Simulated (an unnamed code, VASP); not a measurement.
**ZrS2 (1T-ZrS2 3 layers, AA) in two plane-wave programs**

One calculation is typed for both programs; each brings its own data sets. How far apart do they land? The structure shown is the start of the unnamed-code relaxation below; VASP solves that cell, so the two are compared at the walk's first step.

Program: the unnamed code. Level of theory: plane waves, with VASP 6.6.1 beside it; PBE with D3(BJ). Results are calculated unless marked as measured.

**1. The structure**

The cell holds 9 atoms: 6 S and 3 Zr. Its edges and angles: a = 3.680 Å, b = 3.680 Å, c = 61.952 Å, α = 90.0°, β = 90.0°, γ = 120.0°. Vacuum lies along c.

**2. The unnamed code: relaxation, PBE with D3(BJ)**

The unnamed code runs on its default PAW (the set named soft_2) files.

The two programs are compared at the cell with which this relaxation starts, whose forces are those of its first step.

Input file input.yaml:

```yaml
crystal:
  lattice:
    - [3.68, 0.0, 0.0]
    - [-1.84, 3.1869734859, 0.0]
    - [0.0, 0.0, 61.9524123884]
  atoms:
    - { symbol: S, position: [0.6666666667, 0.3333333333, 0.3752880494] }
    - { symbol: Zr, position: [0.0, 0.0, 0.4007172781] }
    - { symbol: S, position: [0.3333333333, 0.6666666667, 0.4261465068] }
    - { symbol: S, position: [0.6666666667, 0.3333333333, 0.4745707713] }
    - { symbol: Zr, position: [0.0, 0.0, 0.5] }
    - { symbol: S, position: [0.3333333333, 0.6666666667, 0.5254292287] }
    - { symbol: S, position: [0.6666666667, 0.3333333333, 0.5738534932] }
    - { symbol: Zr, position: [0.0, 0.0, 0.5992827219] }
    - { symbol: S, position: [0.3333333333, 0.6666666667, 0.6247119506] }
  periodic: [true, true, false]
kpoints:
  mp_grid: { grid: [12, 12, 1] }
hamiltonian:
  xc: pbe
  dispersion: d3bj
scf:
  occupations: { method: fermi_dirac, width: 0.05 }
  convergence: { dr2_threshold: 1.0e-09 }
relax:
  f_tol: 0.004
  max_steps: 90
  cell: {}
output:
  write_potential: true
  write_density: true
  volumetric_format: npy
```

Started as:

```sh
dft run input.yaml --threads 4 --pin off --max-ram 8192MiB --backend cpu --events-out ev --progress --plain --runs-dir out
```

Numbers of over 12 decimals in the logs are rounded to 6 here.

Output:

```text
Warning: relax.cell: scf.convergence.dr2_threshold = 1e-9 eV is looser than the 1.38926344052e-10 eV advised for a relaxation that steers and ends on the stress (1e-10 eV for each atom of the cell: 9, times the square of relax.cell.stress_2d_tol = 0.05 N/m over 25.5 Å (the atoms' height at the walk's start and 5 Å past either face), 1.964e-2 GPa, over a crystal's default 0.05). What an SCF threshold leaves in a stress goes as its square root, and in the free energy as the threshold itself, and one threshold admits the most on a small cell: [figures from the program's tests cut] Set scf.convergence.dr2_threshold to 1.38926344052e-10 eV or tighter. [rest of the remark cut]
Engine: dft, x86_64-unknown-linux-gnu
Pseudopotentials: kind: paw
Pseudopotential: S, paw, valence charge 6, recommended cutoff 420 eV (normal), S.paw
Pseudopotential: Zr, paw, valence charge 12, recommended cutoff 420 eV (normal), Zr.paw
Functional definition: PBE
  parameter kappa = 0.804
  parameter beta = 0.066725
  exchange = pbe_x(kappa = kappa, mu = beta*pi^2/3)
  correlation = pbe_c(beta = beta)
Crystal: 9 atoms, lattice volume = 726.582 Å³
Basis set: ecut = 420 eV, 14175 PW (Γ), exchange–correlation on 50×50×864 points (8 copies of the dense FFT grid, shifted against one another)
Bands: 45, of which v1, the nominal top of the filled ones, is band 36 counted from 1 (35 counted from 0)
Symmetry: 12 space group operations
Space group: P-3m1 (ITA 164), of the structure as read, at distance tolerance 9.0e-5 Å
k-points: 19 of 144
Non-local potential: S, projectors of the file, l = 0: 2, l = 1: 2, l = 2: 2
Non-local potential: Zr, projectors of the file, l = 0: 3, l = 1: 2, l = 2: 2, l = 3: 2
PAW form: soft (Blöchl's): semilocal exchange-correlation on the pseudo side does not see the compensation charge
PAW one-centre angular grid: S, 110 points (default); XC on 64 Gauss nodes
PAW one-centre angular grid: Zr, 590 points (default); XC on 64 Gauss nodes
Initial density: superposition of atomic densities (neutral atoms: chi_scale 0, normalization atom), corrected by the library's trained network
Initial wavefunctions: pseudopotential atomic-orbital guess
Functional: x = pbe(κ = 0.804, μ = 0.219515), c = pbe(β = 0.066725)
SCF iter   1: F=—  HF=-17980.076924 eV  |F-HF|=—  |Δ(HF+E_count)|=         —  Δρ=7.03e-4  dr2=1.73e-2  ethr=1.77e-3  ⟨swp⟩=10.1  Hψ=4968  notcnv=0  defer=3
preconditioner: auto → Resta (q_TF=auto, 1.856 Å⁻¹)  ε∞=2.9  [insulator: Δε(μ)=0.711 eV  Ē_g=6.886 eV  σ=0.050 eV  W_gap=1.00  n_scr=36 (ndim 8)  ℏωp=9.5 eV  f_vac=0.693  D(μ)=0.00/eV (n_scr^D=0)  ε∞_Penn≈2.9  vacuum switching on, ρ_ref=3.4e-3 e/Å³]
SCF iter   2: F=—  HF=-17980.076280 eV  |F-HF|=—  |Δ(HF+E_count)|=   6.44e-4  Δρ=5.57e-4  dr2=1.25e-2  ethr=2.40e-5  ⟨swp⟩=3.3  Hψ=2118  notcnv=0  defer=37
SCF iter   3: F=—  HF=-17980.075282 eV  |F-HF|=—  |Δ(HF+E_count)|=   9.98e-4  Δρ=2.49e-4  dr2=7.51e-4  ethr=1.74e-5  ⟨swp⟩=2.0  Hψ=1055  notcnv=0  defer=37
SCF iter   4: F=—  HF=-17980.076202 eV  |F-HF|=—  |Δ(HF+E_count)|=   9.20e-4  Δρ=1.02e-4  dr2=1.85e-4  ethr=1.04e-6  ⟨swp⟩=3.1  Hψ=1647  notcnv=0  defer=37
SCF iter   5: F=—  HF=-17980.076330 eV  |F-HF|=—  |Δ(HF+E_count)|=   1.27e-4  Δρ=4.11e-5  dr2=2.51e-5  ethr=2.57e-7  ⟨swp⟩=2.4  Hψ=1447  notcnv=0  defer=37
SCF iter   6: F=—  HF=-17980.076568 eV  |F-HF|=—  |Δ(HF+E_count)|=   2.38e-4  Δρ=1.47e-5  dr2=4.70e-6  ethr=3.49e-8  ⟨swp⟩=2.7  Hψ=1632  notcnv=0  defer=37
SCF iter   7: F=—  HF=-17980.076846 eV  |F-HF|=—  |Δ(HF+E_count)|=   2.78e-4  Δρ=5.72e-6  dr2=3.31e-7  ethr=6.53e-9  ⟨swp⟩=3.2  Hψ=1598  notcnv=0  defer=38
SCF iter   8: F=—  HF=-17980.076847 eV  |F-HF|=—  |Δ(HF+E_count)|=   1.02e-6  Δρ=3.91e-6  dr2=3.54e-7  ethr=4.60e-10  ⟨swp⟩=3.4  Hψ=1869  notcnv=0  defer=38
SCF iter   9: F=—  HF=-17980.076847 eV  |F-HF|=—  |Δ(HF+E_count)|=   4.98e-8  Δρ=6.52e-7  dr2=5.87e-9  ethr=4.60e-10  ⟨swp⟩=2.1  Hψ=1142  notcnv=0  defer=38
SCF iter  10: F=-17980.076847 eV  HF=-17980.076847 eV  |F-HF|=1.38e-9  |Δ(HF+E_count)|=   1.02e-8  Δρ=2.65e-7  dr2=5.72e-10  ethr=1.39e-12  ⟨swp⟩=12.1  Hψ=7337  notcnv=0
SCF 1 converged in 10 iterations: F = -17980.076847 eV  dr2 = 5.72e-10
  greatest PAW one-centre occupation: 0.995 electrons in one spin orbital (limit 2), on the Zr atom at site 4 (counted from 0), in its partial waves of l = 0
[...]
Crystal: 9 atoms, lattice volume = 710.604 Å³
[...]
preconditioner: auto → Resta (q_TF=auto, 1.863 Å⁻¹)  ε∞=2.8  [insulator: Δε(μ)=0.974 eV  Ē_g=7.266 eV  σ=0.050 eV  W_gap=1.00  n_scr=36 (ndim 8)  ℏωp=9.7 eV  f_vac=0.709  D(μ)=0.00/eV (n_scr^D=0)  ε∞_Penn≈2.8  vacuum switching on, ρ_ref=3.8e-3 e/Å³]
[...]
SCF iter   6: F=—  HF=-17980.694232 eV  |F-HF|=—  |Δ(HF+E_count)|=   1.35e-4  Δρ=6.70e-6  dr2=4.13e-7  ethr=1.61e-8  ⟨swp⟩=3.1  Hψ=1659  notcnv=0
SCF iter   7: F=—  HF=-17980.694505 eV  |F-HF|=—  |Δ(HF+E_count)|=   2.73e-4  Δρ=2.93e-6  dr2=7.69e-8  ethr=5.73e-10  ⟨swp⟩=3.2  Hψ=1806  notcnv=0
SCF iter   8: F=—  HF=-17980.694505 eV  |F-HF|=—  |Δ(HF+E_count)|=   4.30e-9  Δρ=9.32e-7  dr2=1.12e-8  ethr=1.07e-10  ⟨swp⟩=3.2  Hψ=1721  notcnv=0
SCF iter   9: F=—  HF=-17980.694505 eV  |F-HF|=—  |Δ(HF+E_count)|=   1.14e-9  Δρ=2.66e-7  dr2=1.23e-9  ethr=1.56e-11  ⟨swp⟩=2.9  Hψ=1592  notcnv=0
SCF iter  10: F=-17980.694505 eV  HF=-17980.694505 eV  |F-HF|=4.37e-10  |Δ(HF+E_count)|=  1.75e-10  Δρ=1.17e-7  dr2=1.66e-10  ethr=1.39e-12  ⟨swp⟩=11.1  Hψ=6479  notcnv=0
SCF 7 converged in 10 iterations: F = -17980.694505 eV  dr2 = 1.66e-10
relax step   7: F+E_penalty+E_count = -17980.69450472 eV  Δ(F+E_penalty+E_count) = -2.491e-4 eV  max|allowed force component| = 1.417e-3 eV/Å  Δτ_max = 0.0193 Å  P = -0.006 N/m  Ω = 710.604 Å³  energy of the carried Pulay correction = +3.856e-4 eV  fix = [c, alpha, beta]  reactions: c -0.000 N/m  (10 SCF iters, accepted)
Initial wavefunctions: pseudopotential atomic-orbital guess (no wavefunctions were taken with the density)
iter 1 solved again at ethr=5.06e-8 eV; its pass at ethr=3.10e-3 eV (dr2=3.64e-5 eV) is discarded
SCF iter   1: F=—  HF=-17980.693663 eV  |F-HF|=—  |Δ(HF+E_count)|=         —  Δρ=1.06e-5  dr2=9.57e-8  ethr=5.06e-8  ⟨swp⟩=7.0  Hψ=9823  notcnv=0
preconditioner: auto → Resta (q_TF=auto, 1.863 Å⁻¹)  ε∞=2.8  [insulator: Δε(μ)=0.973 eV  Ē_g=7.265 eV  σ=0.050 eV  W_gap=1.00  n_scr=36 (ndim 8)  ℏωp=9.7 eV  f_vac=0.709  D(μ)=0.00/eV (n_scr^D=0)  ε∞_Penn≈2.8  vacuum switching on, ρ_ref=3.8e-3 e/Å³]
SCF iter   2: F=—  HF=-17980.694066 eV  |F-HF|=—  |Δ(HF+E_count)|=   4.04e-4  Δρ=5.42e-6  dr2=2.58e-8  ethr=1.33e-10  ⟨swp⟩=3.8  Hψ=2367  notcnv=0
SCF iter   3: F=—  HF=-17980.694067 eV  |F-HF|=—  |Δ(HF+E_count)|=   7.73e-8  Δρ=1.25e-6  dr2=2.13e-8  ethr=3.58e-11  ⟨swp⟩=2.6  Hψ=1718  notcnv=0
SCF iter   4: F=-17980.694067 eV  HF=-17980.694067 eV  |F-HF|=6.55e-11  |Δ(HF+E_count)|=   2.59e-9  Δρ=2.60e-7  dr2=1.90e-10  ethr=1.39e-12  ⟨swp⟩=15.2  Hψ=8317  notcnv=0
SCF 8 converged in 4 iterations: F = -17980.694067 eV  dr2 = 1.90e-10
relax step   8: F+E_penalty+E_count = -17980.69406653 eV  Δ(F+E_penalty+E_count) = +4.382e-4 eV  max|allowed force component| = 1.310e-3 eV/Å  Δτ_max = 0.0000 Å  P = -0.004 N/m  Ω = 710.604 Å³  fix = [c, alpha, beta]  reactions: c -0.000 N/m  stress off target by 4.32e-3 N/m on what of the cell is left free  SCF on the basis re-selected at this cell (its energy is not comparable with the rows above)  (4 SCF iters)
basis re-selected at this cell: Δ(F+E_penalty+E_count) = +4.382e-4 eV, ΔP = +0.002 N/m vs the last step (what re-selecting the basis moved, of the pressure what is left beyond the Pulay correction that the steps carried, after the strain that the cell walked since its last selection, with what the two solves' SCF thresholds leave and, on support functions, any second-order correction that the steps lacked; it is no m [...]
SCF converged after 4 iterations
Free energy (F): -17980.694067 eV
Harris-Foulkes:  -17980.694067 eV  (|F-HF|=6.55e-11)
Internal energy: -17980.694059 eV  (E = F + TS)
E sigma→0 (E₀):  -17980.694063 eV
Entropy (-TS):   -0.000008 eV (-0.001 meV/atom)
Fermi energy:    -5.874833 eV
--- Per-component energies (eV) ---
  E_band       = -1457.513102
  E_kinetic    = 1641.959924
  E_local      = -409655.114628  (includes V_loc(G=0)·N_el)
  E_nonlocal   = 403.983218
  E_hartree    = 203760.608791
  E_xc         = -1071.307792
  E_vxc        = -1101.843590  (∫ρ·V_xc dr)
  E_paw        = -12461.595296  (= ΣΔE_a)
  E_vpaw       = -267.715394  (= ΣTr[D̂ρ^β])
  E_aug_tail   = 0.000080  (compensation charges beyond the density's cutoff)
  E_ewald      = 199403.664149
  E_disp       = -2.892505  (pairwise vdW)
  E_smearing   = -0.000008  (= −TS)
  E_closure    = -0.000000  (closes the sum)
  Σ components = -17980.694067   (vs F -17980.694067, Δ=0.00e0)
--- Forces (eV/Å), atoms counted from 1 ---
  atom   1  S     -0.00000000     0.00000000     0.00003556
  atom   2  Zr     0.00000000    -0.00000000     0.00022322
  atom   3  S     -0.00000000    -0.00000000    -0.00130984
  atom   4  S      0.00000000     0.00000000     0.00123418
  atom   5  Zr     0.00000000     0.00000000     0.00000000
  atom   6  S     -0.00000000    -0.00000000    -0.00123418
  atom   7  S      0.00000000     0.00000000     0.00130984
  atom   8  Zr    -0.00000000     0.00000000    -0.00022322
  atom   9  S      0.00000000    -0.00000000    -0.00003556
  max |Σ_I F_I| component: 2.44e-19 eV/Å
--- 2D stress c σ (N/m, compression-positive) ---
       -0.004322      -0.000000      -0.000000
       -0.000000      -0.004322      -0.000000
       -0.000000      -0.000000      -0.000000
  P = ½ c Tr σ = -0.0043 N/m
--- Band table (eV; the first three rows and the last of 19) ---
  k-point 0: bands = [... 32 lower, -6.4272, -6.4272, -6.3731, -6.3731, -4.7484, -4.7484, -4.7219, -4.7219, ... 5 higher]
  k-point 1: bands = [... 32 lower, -6.7343, -6.6321, -6.5671, -6.4080, -4.6895, -4.6555, -4.6369, -4.5003, ... 5 higher]
  k-point 2: bands = [... 32 lower, -7.0000, -6.9239, -6.8119, -6.4491, -4.7542, -4.7290, -4.7161, -3.9998, ... 5 higher]
  k-point 18: bands = [... 32 lower, -8.1471, -8.1471, -8.0080, -7.7784, -4.0048, -3.9481, -3.9117, -3.3929, ... 5 higher]
  the weakly bound empty levels are not read free of the cell's end (no_gap_told)
--- Relaxed structure (7 steps of the walk, 7 accepted, 1 SCFs on fresh bases) ---
  F+E_penalty+E_count = -17980.69406653 eV   max|allowed force component| = 1.310e-3 eV/Å   (the final SCF, on the basis selected at the relaxed cell)
  cell:  # Å, volume = 710.6038 Å³
    - [3.639313, 0, 0]
    - [-1.819656, 3.151737, 0]
    - [0, 0, 61.9524123884]
  atoms:
    - { symbol: S, position: [0.666667, 0.333333, 0.383915] }
    - { symbol: Zr, position: [1.271771125125858e-17, 0, 0.407522] }
    - { symbol: S, position: [0.333333, 0.666667, 0.431079] }
    - { symbol: S, position: [0.666667, 0.333333, 0.476455] }
    - { symbol: Zr, position: [0, 0, 0.5] }
    - { symbol: S, position: [0.333333, 0.666667, 0.523545] }
    - { symbol: S, position: [0.666667, 0.333333, 0.568921] }
    - { symbol: Zr, position: [-1.2717711251258582e-17, 0, 0.592478] }
    - { symbol: S, position: [0.333333, 0.666667, 0.616085] }
```

Run time: 76 s. Hardware: 4 threads of Intel Xeon Platinum 8488C (Sapphire Rapids), shared host; peak memory 1.6 GiB.

The column dr2 measures how far the density is from self-consistency, as an energy; F and HF (Harris–Foulkes) agree once it is small.

(Part 1 of 2 ends here.)

[Lines on the potential files, build, host, timing and source positions are cut from VASP's logs without a mark.]

[Logs are printed without paths, hosts, clocks, repeated set-up lines and the standing remarks that a program may print on its own settings, such as how far it seeks lower states.]

[Hosts, paths, dates, database ids (printed as entryN), source tags and the programs' standing remarks are cut or masked in the printed files.]

[VASP runs that did not converge can be left out without a line of their own.]
